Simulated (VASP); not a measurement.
Output of a VASP run:

OSZICAR:
```
...
DAV:   9    -0.494369933936E+02    0.55641E-01   -0.18898E-02   588   0.129E+00    0.257E-01
DAV:  10    -0.494358279801E+02    0.11654E-02   -0.28024E-03   588   0.578E-01    0.226E-01
DAV:  11    -0.494428153209E+02   -0.69873E-02   -0.77471E-03   578   0.914E-01    0.491E-02
DAV:  12    -0.494484478358E+02   -0.56325E-02   -0.16452E-03   586   0.499E-01    0.339E-02
DAV:  13    -0.494489213268E+02   -0.47349E-03   -0.13653E-04   630   0.107E-01    0.266E-02
DAV:  14    -0.494492977239E+02   -0.37640E-03   -0.49531E-04   576   0.257E-01    0.101E-02
DAV:  15    -0.494493943761E+02   -0.96652E-04   -0.52374E-05   592   0.874E-02    0.180E-03
DAV:  16    -0.494494532621E+02   -0.58886E-04   -0.22766E-05   576   0.418E-02    0.239E-03
DAV:  17    -0.494494548681E+02   -0.16060E-05   -0.58922E-07   440   0.839E-03    0.252E-03
DAV:  18    -0.494494538899E+02    0.97818E-06   -0.20615E-07   294   0.619E-03
   1 F= -.49449454E+02 E0= -.49449274E+02  d E =-.494495E+02
       N       E                     dE             d eps       ncg     rms          rms(c)
DAV:   1    -0.502219216437E+02   -0.77247E+00   -0.18426E+01   628   0.806E+01    0.466E+00
DAV:   2    -0.496159609398E+02    0.60596E+00   -0.10067E+00   722   0.176E+01    0.217E+00
DAV:   3    -0.494557498119E+02    0.16021E+00   -0.48042E-01   742   0.116E+01    0.334E-01
DAV:   4    -0.493661143618E+02    0.89635E-01   -0.92981E-02   576   0.279E+00    0.869E-02
DAV:   5    -0.494602111683E+02   -0.94097E-01   -0.48801E-02   576   0.151E+00    0.482E-02
DAV:   6    -0.494556327470E+02    0.45784E-02   -0.22922E-03   576   0.457E-01    0.513E-02
DAV:   7    -0.494590739458E+02   -0.34412E-02   -0.97459E-04   582   0.297E-01    0.219E-02
DAV:   8    -0.494599260260E+02   -0.85208E-03   -0.31833E-04   576   0.163E-01    0.623E-03
DAV:   9    -0.494599245612E+02    0.14648E-05   -0.83802E-05   580   0.111E-01    0.994E-03
DAV:  10    -0.494599376028E+02   -0.13042E-04   -0.32362E-06   602   0.172E-02    0.966E-03
DAV:  11    -0.494599493088E+02   -0.11706E-04   -0.30386E-06   448   0.183E-02    0.453E-03
DAV:  12    -0.494599930914E+02   -0.43783E-04   -0.98726E-06   448   0.406E-02    0.105E-03
DAV:  13    -0.494599905953E+02    0.24961E-05   -0.44059E-07   316   0.928E-03    0.875E-04
DAV:  14    -0.494599907601E+02   -0.16480E-06   -0.49036E-08   288   0.340E-03
   2 F= -.49459991E+02 E0= -.49459626E+02  d E =-.105369E-01
       N       E                     dE             d eps       ncg     rms          rms(c)
DAV:   1    -0.495313032299E+02   -0.71313E-01   -0.15387E+00   634   0.215E+01    0.142E+00
DAV:   2    -0.494755335148E+02    0.55770E-01   -0.98404E-02   726   0.547E+00    0.642E-01
DAV:   3    -0.494615090432E+02    0.14024E-01   -0.38050E-02   742   0.328E+00    0.104E-01
DAV:   4    -0.494602605317E+02    0.12485E-02   -0.41317E-03   576   0.658E-01    0.238E-02
DAV:   5    -0.494621353151E+02   -0.18748E-02   -0.10464E-03   576   0.326E-01    0.149E-02
DAV:   6    -0.494613546980E+02    0.78062E-03   -0.52449E-04   576   0.243E-01    0.162E-02
DAV:   7    -0.494619587138E+02   -0.60402E-03   -0.13622E-04   576   0.124E-01    0.629E-03
DAV:   8    -0.494621421458E+02   -0.18343E-03   -0.78378E-05   576   0.887E-02    0.157E-03
DAV:   9    -0.494621555738E+02   -0.13428E-04   -0.55227E-06   482   0.284E-02    0.330E-03
DAV:  10    -0.494621530382E+02    0.25356E-05   -0.74165E-07   384   0.117E-02    0.113E-03
DAV:  11    -0.494621537926E+02   -0.75444E-06   -0.63991E-07   420   0.674E-03
   3 F= -.49462154E+02 E0= -.49461870E+02  d E =-.126999E-01
```

File OUTCAR:
```
------------------------ aborting loop because EDIFF is reached ----------------------------------------
  FORCE on cell =-STRESS in cart. coord.  units (eV):
  Direction    XX          YY          ZZ          XY          YZ          ZX
  --------------------------------------------------------------------------------------
  Total       -0.0006015     -0.0006015     -0.0006015     -0.0000000     -0.0000000      0.0000000
  in kB       -0.0136081     -0.0136081     -0.0136081     -0.0000000     -0.0000000      0.0000000
  external PRESSURE =      -0.0136081 kB  Pullay stress =       0.0000000 kB
  volume of cell :       70.82
      direct lattice vectors                 reciprocal lattice vectors
    -0.000000000  3.283777409  3.283777409    -0.152263670  0.152263670  0.152263670
     3.283777409 -0.000000000  3.283777409     0.152263670 -0.152263670  0.152263670
     3.283777409  3.283777409 -0.000000000     0.152263670  0.152263670 -0.152263670
 POSITION                                       TOTAL-FORCE (eV/Angst)
 -----------------------------------------------------------------------------------
      0.00000      0.00000      0.00000         0.000000      0.000000      0.000000
      1.64189      1.64189      1.64189        -0.000000     -0.000000     -0.000000
 -----------------------------------------------------------------------------------
    total drift:                                0.000000      0.000000      0.000000
  FREE ENERGIE OF THE ION-ELECTRON SYSTEM (eV)
  ---------------------------------------------------
  free  energy   TOTEN  =       -49.4621537926 eV

  energy  without entropy=      -49.4615867437  energy(sigma->0) =      -49.46187027

 reached required accuracy - stopping structural energy minimisation
```
(Selected blocks of OUTCAR.)

File POSCAR:
```
Sn
1
    0.0000000000     3.2445000000     3.2445000000
    3.2445000000     0.0000000000     3.2445000000
    3.2445000000     3.2445000000     0.0000000000
Sn
2
Direct
  0.0000000000   0.0000000000   0.0000000000
  0.2500000000   0.2500000000   0.2500000000
```

Write an INCAR and KPOINTS that could have produced this output.

Several could match; the one computed here: the input of the run itself, r2SCAN meta-GGA, plane waves, VASP's PBE PAW potentials (set 64).

INCAR:
```
# general
SYSTEM  = Sn
PREC    = Accurate
ENCUT   = 520   # plane-wave cut-off (eV)
LREAL   = .FALSE.
LASPH   = .TRUE.   # aspherical one-centre terms

# electronic loop
EDIFF   = 1E-6
NELM    = 100   # most electronic steps
ALGO    = Normal   # blocked Davidson
LMAXMIX = 4   # l cut-off of mixed one-centre charges
LMIXTAU = .TRUE.

# smearing
ISMEAR  = 0   # Gaussian
SIGMA   = 0.05

# functional
METAGGA = R2SCAN

# ions
IBRION  = 2   # conjugate gradients
NSW     = 60   # most ionic steps
ISIF    = 3
EDIFFG  = -0.01   # ionic stop

# output
LWAVE   = .FALSE.
LCHARG  = .FALSE.
```

**KPOINTS**
```
Automatic
0
G
 6 6 6
```

POTCAR, in this order: Sn_d (PBE.64 set). Program: vasp_std.

Energy and stress use the plane-wave basis of the starting cell.

The compound is Sn in the diamond structure, grey tin, stable below 13 °C. This run relaxes it. Symmetry was kept, so distortions that lower it aren't found.
